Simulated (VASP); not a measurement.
Method: PBEsol GGA, VASP's PBE PAW potentials (set 64) (plane waves; VASP).

Input for VASP

### KPOINTS
```
k-points along high-symmetry lines
8
Line-mode
Reciprocal
  0.000000   0.000000   0.000000 ! GAMMA
 -0.500000  -0.500000   0.000000 ! Y

 -0.500000  -0.500000   0.000000 ! Y
 -0.625000  -0.375000   0.000000 ! C_0

 -0.375000   0.375000   0.000000 ! SIGMA_0
  0.000000   0.000000   0.000000 ! GAMMA

  0.000000   0.000000   0.000000 ! GAMMA
  0.500000   0.500000   0.500000 ! Z

  0.500000   0.500000   0.500000 ! Z
  0.125000   0.875000   0.500000 ! A_0

 -0.125000   0.125000   0.500000 ! E_0
  0.000000   0.000000   0.500000 ! T

  0.000000   0.000000   0.500000 ! T
 -0.500000  -0.500000   0.000000 ! Y

  0.000000   0.000000   0.000000 ! GAMMA
 -0.500000   0.000000   0.000000 ! S

 -0.500000   0.000000   0.000000 ! S
  0.000000   0.500000   0.500000 ! R

  0.000000   0.500000   0.500000 ! R
  0.500000   0.500000   0.500000 ! Z

  0.500000   0.500000   0.500000 ! Z
  0.000000   0.000000   0.500000 ! T
```

### INCAR
```
SYSTEM=Cd4S3Te
ICHARG=11   # fixed density
LCHARG=F
LMAXMIX=4   # l cut-off of mixed one-centre charges
EDIFF=1E-7   # SCF stop (eV)
ALGO=Normal   # blocked Davidson
ISMEAR=0   # Gaussian
LORBIT=11
NELM=100
LASPH=T   # aspherical one-centre terms
LREAL=F   # projection in real space or not
LWAVE=F
ENCUT=400
PREC=Accurate
GGA=PS
SIGMA=0.05
```

POSCAR:
```
Cd4S3Te
1
   -0.0023880383     5.9972604075     5.9750218889
    5.9972604075    -0.0023880383     5.9750218889
    2.9974361845     2.9974361845    -0.0000000000
Cd Te S
4 1 3
Direct
  0.9833552601   0.9833552601   0.0332894798
  0.9908118822   0.5243241915   0.9848639263
  0.5243241915   0.9908118822   0.9848639263
  0.5011123897   0.5011123897   0.9977752205
  0.1272190814   0.1272190814   0.2455618372
  0.1281076788   0.6212955422   0.2505967790
  0.6212955422   0.1281076788   0.2505967790
  0.6237739740   0.6237739740   0.2524520522
```

POTCAR, in this order: Cd Te S (PBE.64 set). Program: vasp_std. Read from the step before: CHGCAR.

What VASP printed:

**OSZICAR**
```
       N       E                     dE             d eps       ncg     rms          rms(c)
DAV:   1     0.434990266914E+03    0.43499E+03   -0.30376E+04  7568   0.124E+03
DAV:   2     0.104124998257E+01   -0.43395E+03   -0.42612E+03  8536   0.337E+02
DAV:   3    -0.244419870854E+02   -0.25483E+02   -0.25331E+02  8795   0.802E+01
DAV:   4    -0.248106336863E+02   -0.36865E+00   -0.36811E+00  9047   0.883E+00
DAV:   5    -0.248167593600E+02   -0.61257E-02   -0.61245E-02  8816   0.104E+00
DAV:   6    -0.248169352745E+02   -0.17591E-03   -0.17590E-03  9387   0.164E-01
DAV:   7    -0.248169395336E+02   -0.42591E-05   -0.42593E-05  8828   0.231E-02
DAV:   8    -0.248169397070E+02   -0.17334E-06   -0.17331E-06  7560   0.426E-03
DAV:   9    -0.248169397150E+02   -0.80345E-08   -0.80946E-08  5967   0.959E-04
   1 F= -.24816940E+02 E0= -.24816904E+02  d E =-.716003E-04
```

### OUTCAR
```
 val. band max:        2.0873635471   @ k =   0.0000   0.0000   0.0000

 cond. band min:       2.2802236817   @ k =   0.0000   0.0000   0.0000



 k-point     1 :       0.0000    0.0000    0.0000
  band No.  band energies     occupation
      1     -10.8285      2.00000
      2     -10.5143      2.00000
      3     -10.4467      2.00000
      4      -8.9161      2.00000
      5      -6.3491      2.00000
      6      -6.3451      2.00000
      7      -6.3367      2.00000
      8      -6.2394      2.00000
      9      -6.2231      2.00000
     10      -6.1957      2.00000
     11      -6.1924      2.00000
     12      -6.1167      2.00000
     13      -6.0297      2.00000
     14      -6.0124      2.00000
     15      -5.9430      2.00000
     16      -5.9384      2.00000
     17      -5.8778      2.00000
     18      -5.8770      2.00000
     19      -5.8758      2.00000
     20      -5.8610      2.00000
     21      -5.7952      2.00000
     22      -5.5668      2.00000
     23      -5.5405      2.00000
     24      -5.4074      2.00000
     25      -3.0805      2.00000
     26      -2.8075      2.00000
     27      -2.5146      2.00000
     28      -0.4862      2.00000
     29      -0.4233      2.00000
     30       0.4573      2.00000
     31       0.6440      2.00000
     32       0.6859      2.00000
     33       0.8219      2.00000
     34       1.6654      2.00000
     35       1.7246      2.00000
     36       2.0874      1.99440
     37       2.2802      0.00727
     38       3.9043      0.00000
     39       4.3309      0.00000
     40       4.9756      0.00000
     41       5.3009      0.00000
     42       7.5234      0.00000
     43       7.5246      0.00000

 k-point     2 :      -0.0714   -0.0714    0.0000
  band No.  band energies     occupation
      1     -10.8232      2.00000
      2     -10.5144      2.00000
      3     -10.4507      2.00000
      4      -8.9170      2.00000
      5      -6.3463      2.00000
      6      -6.3423      2.00000
...
```

The density is held fixed in this step, so its total energy and stress have no physical meaning. Unless said otherwise, spin-orbit coupling is left out, though it shifts the bands of the heavy elements here.

The structure was generated: Cd4S3Te was put into an ordered model structure (Amm2), which need not be its known phase. It was relaxed first.
